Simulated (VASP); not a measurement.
# RbPbCl3 in VASP 6.6.1, single-point calculation

INCAR

```
LWAVE = .FALSE.
SIGMA = 0.01
NELM = 56
IBRION = -1
PREC = Accurate
GGA = PE
NBANDS = 30
NSW = 0
ENCUT = 520
LREAL = .FALSE.
LASPH = .TRUE.
ISMEAR = -5
LCHARG = .FALSE.
EDIFF = 1E-7
ISIF = 2
```

KPOINTS

```
KPOINTS created by Atomic Simulation Environment
0
Gamma
4 4 4
0 0 0
```

POSCAR

```
Rb Pb Cl
 1.0000000000000000
     5.6296732772000002    0.0000000000000000    0.0000000000000000
     0.0000000000000000    5.6296732772000002    0.0000000000000000
     0.0000000000000000    0.0000000000000000    5.6296732772000002
 Rb  Pb  Cl
   1   1   3
Cartesian
  0.0000000000000000  0.0000000000000000  0.0000000000000000
  2.8148366386000001  2.8148366386000001  2.8148366386000001
  2.8148366386000001  2.8148366386000001  0.0000000000000000
  2.8148366386000001  0.0000000000000000  2.8148366386000001
  0.0000000000000000  2.8148366386000001  2.8148366386000001
```

The recommended PBE PAW datasets give the neutral cell 44 valence electrons.

Command

```
mpirun -np 1 vasp_std
```

OSZICAR

```
N       E                     dE             d eps       ncg     rms          rms(c)
DAV:   1     0.402190322699E+03    0.40219E+03   -0.19380E+04   600   0.134E+03
DAV:   2     0.271401970216E+02   -0.37505E+03   -0.35946E+03   704   0.316E+02
DAV:   3    -0.163042775877E+02   -0.43444E+02   -0.43007E+02   778   0.116E+02
DAV:   4    -0.181867799552E+02   -0.18825E+01   -0.18739E+01   954   0.290E+01
DAV:   5    -0.182414110031E+02   -0.54631E-01   -0.54622E-01   816   0.331E+00    0.536E+00
DAV:   6    -0.173553282362E+02    0.88608E+00   -0.15043E+00   858   0.123E+01    0.344E+00
DAV:   7    -0.173079832107E+02    0.47345E-01   -0.61235E-01   920   0.419E+00    0.197E+00
DAV:   8    -0.173201436093E+02   -0.12160E-01   -0.85873E-02   872   0.244E+00    0.364E-01
DAV:   9    -0.173162284290E+02    0.39152E-02   -0.21531E-02   952   0.115E+00    0.141E-01
DAV:  10    -0.173166388103E+02   -0.41038E-03   -0.25083E-03   778   0.314E-01    0.449E-02
DAV:  11    -0.173166609381E+02   -0.22128E-04   -0.23873E-04   964   0.113E-01    0.193E-02
DAV:  12    -0.173166613222E+02   -0.38416E-06   -0.35925E-05   788   0.675E-02    0.114E-02
DAV:  13    -0.173166605410E+02    0.78126E-06   -0.46578E-06   828   0.143E-02    0.351E-03
DAV:  14    -0.173166607168E+02   -0.17586E-06   -0.86027E-07   762   0.112E-02    0.664E-04
DAV:  15    -0.173166608464E+02   -0.12954E-06   -0.73024E-08   502   0.242E-03    0.371E-04
DAV:  16    -0.173166608340E+02    0.12332E-07   -0.19432E-08   474   0.144E-03
   1 F= -.17316661E+02 E0= -.17316661E+02  d E =0.000000E+00
```

Standard output (part)

```
POSCAR found type information on POSCAR RbPbCl
 POSCAR found :  3 types and       5 ions
 LDA part: xc-table for (Slater+PW92), standard interpolation
 POSCAR, INCAR and KPOINTS ok, starting setup
 WAVECAR not read
 entering main loop
```

From OUTCAR

```
k-points           NKPTS =     10   k-points in BZ     NKDIM =     10   number of bands    NBANDS=     30

   NELECT =      44.0000    total number of electrons

   dimension x,y,z NGX =    42 NGY =   42 NGZ =   42
   dimension x,y,z NGXF=    84 NGYF=   84 NGZF=   84

  energy-cutoff  :      520.00
  volume of cell :      178.42
      direct lattice vectors                 reciprocal lattice vectors
     5.629673277  0.000000000  0.000000000     0.177630202  0.000000000  0.000000000
     0.000000000  5.629673277  0.000000000     0.000000000  0.177630202  0.000000000
     0.000000000  0.000000000  5.629673277     0.000000000  0.000000000  0.177630202

 k-points in reciprocal lattice and weights: KPOINTS created by Atomic Simulation Env
   0.00000000  0.00000000  0.00000000       0.016
   0.25000000  0.00000000  0.00000000       0.094
   0.50000000  0.00000000  0.00000000       0.047
   0.25000000  0.25000000  0.00000000       0.188
   0.50000000  0.25000000  0.00000000       0.188
   0.50000000  0.50000000  0.00000000       0.047
   0.25000000  0.25000000  0.25000000       0.125
   0.50000000  0.25000000  0.25000000       0.188
   ...

 E-fermi :   1.2940

 k-point     1 :       0.0000    0.0000    0.0000
  band No.  band energies     occupation
      1     -25.6861      2.00000
      2     -15.4999      2.00000
      3     -15.4999      2.00000
      4     -15.2737      2.00000
      5     -15.2737      2.00000
      6     -15.2737      2.00000
      7     -13.7938      2.00000
      8     -12.9548      2.00000
      9     -12.9548      2.00000
     10      -9.7404      2.00000
     11      -9.7404      2.00000
     12      -9.7404      2.00000
     13      -5.3346      2.00000
     14      -3.3132      2.00000
     15      -3.3132      2.00000
     16      -3.3132      2.00000
     17      -1.2743      2.00000
     18      -1.2743      2.00000
     19      -1.2743      2.00000
     20      -1.2267      2.00000
     21      -1.2267      2.00000
     22      -1.2267      2.00000
     23       4.1671      0.00000
     24       6.1199      0.00000
     25       6.1199      0.00000
     26       6.9788      0.00000
     27       6.9788      0.00000
     28       6.9788      0.00000
     29       7.4093      0.00000
     30       7.4093      0.00000

 k-point     2 :       0.2500    0.0000    0.0000
  band No.  band energies     occupation
      1     -25.6860      2.00000
      2     -15.4998      2.00000
      3     -15.4517      2.00000
      4     -15.2744      2.00000
      5     -15.2744      2.00000
      6     -15.2737      2.00000
      7     -13.7179      2.00000
      8     -13.1131      2.00000
      9     -12.9538      2.00000
     10      -9.7388      2.00000
     11      -9.7388      2.00000
     12      -9.7373      2.00000
     13      -5.9097      2.00000
     14      -3.2618      2.00000
     15      -3.2618      2.00000
     16      -2.3084      2.00000
     17      -1.3355      2.00000
     18      -1.3355      2.00000
     19      -1.3250      2.00000
     20      -1.2553      2.00000
     21      -1.2553      2.00000
     22      -1.1112      2.00000
     23       4.6698      0.00000
     24       5.9093      0.00000
     25       6.4384      0.00000
     26       6.5240      0.00000
     27       6.8127      0.00000
     28       6.8127      0.00000
     29       7.2035      0.00000
     30       7.7812      0.00000

 ...

  Total        1.1875868      1.1875868      1.1875868      0.0000000      0.0000000      0.0000000
  in kB       10.6641529     10.6641529     10.6641529      0.0000000      0.0000000      0.0000000
  external PRESSURE =      10.6641529 kB  Pullay stress =       0.0000000 kB

 POSITION                                       TOTAL-FORCE (eV/Angst)
 -----------------------------------------------------------------------------------
      0.00000      0.00000      0.00000         0.000000      0.000000      0.000000
      2.81484      2.81484      2.81484         0.000000      0.000000      0.000000
      2.81484      2.81484      0.00000         0.000000      0.000000      0.000000
      2.81484      0.00000      2.81484         0.000000      0.000000      0.000000
      0.00000      2.81484      2.81484         0.000000      0.000000      0.000000
 -----------------------------------------------------------------------------------
    total drift:                                0.000000     -0.000000     -0.000000

  FREE ENERGIE OF THE ION-ELECTRON SYSTEM (eV)
  ---------------------------------------------------
  free  energy   TOTEN  =       -17.3166608340 eV

  energy  without entropy=      -17.3166608340  energy(sigma->0) =      -17.31666083
```

It converged. Results: gap between bands v and c on the k mesh 2.03 eV; least direct gap on the k mesh 2.03 eV; pressure 1.1 GPa. Band v is the last that the valence electrons fill when counted band by band, and c is the next.

On sound settings PBE gives a gap of 2.03 eV on its mesh and a pressure of 1.1 GPa for the intended cell.

The run took about 47 s on one core of a shared host (Intel Xeon Platinum 8488C) and held 0.27 GiB at most.
